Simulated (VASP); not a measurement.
All values below come from LDA (Ceperley-Alder, Perdew-Zunger), VASP's LDA PAW potentials (set 64) (plane waves; VASP).

VASP ran on this input.

**POSCAR**
```
Pt
1
    0.0000000000     1.8976700991     1.8976700991
    1.8976700991     0.0000000000     1.8976700991
    1.8976700991     1.8976700991     0.0000000000
Pt
1
Direct
  0.0000000000   0.0000000000   0.0000000000
```

**INCAR**
```
SYSTEM = Pt
PREC = Accurate; ENCUT = 500; LREAL = .False.
LASPH = .True.
EDIFF = 1E-6; NELM = 100; ALGO = Normal
LMAXMIX = 6
ISMEAR = 1; SIGMA = 0.1
IBRION = 2; NSW = 40; ISIF = 3
EDIFFG = -0.02; PSTRESS = 300
LWAVE = .False.; LCHARG = .False.
```

### KPOINTS
```
Automatic mesh
0
Gamma
16 16 16
0 0 0
```

POTCAR, in this order: Pt (LDA.64 set). Program: vasp_std.

Unless said otherwise, spin-orbit coupling is left out, though it shifts the bands of the heavy elements here.

Q: Predict the energy per atom (σ→0, without the pV term), band gap (on the k-mesh).

A: 
```json
{
 "energy per atom (σ→0)": "-7.406 eV/atom",
 "band gap (on the k-mesh)": "none (metal, semimetal or under 0.01 eV)"
}
```

File OSZICAR:
```
...
DAV:   5    -0.782593827610E+01   -0.59445E-05   -0.59433E-05  2984   0.680E-02    0.177E+01
DAV:   6    -0.747062723846E+01    0.35531E+00   -0.77353E-01  2653   0.822E+00    0.926E+00
DAV:   7    -0.741164215631E+01    0.58985E-01   -0.19405E-01  2760   0.394E+00    0.264E+00
DAV:   8    -0.740635116769E+01    0.52910E-02   -0.89828E-03  2794   0.103E+00    0.501E-01
DAV:   9    -0.740623628770E+01    0.11488E-03   -0.77693E-05  2744   0.102E-01    0.349E-02
DAV:  10    -0.740623864315E+01   -0.23555E-05   -0.24532E-06  2980   0.126E-02    0.308E-03
DAV:  11    -0.740623865410E+01   -0.10951E-07   -0.41583E-08  1447   0.227E-03
   1 F= -.48470470E+01 E0= -.48469071E+01  d E =-.484705E+01
```

The compound is Pt in the fcc structure. It was relaxed first under an external pressure of 30 GPa. With PSTRESS set, F and E0 in the last line of OSZICAR include the pV term, while the DAV lines don't.
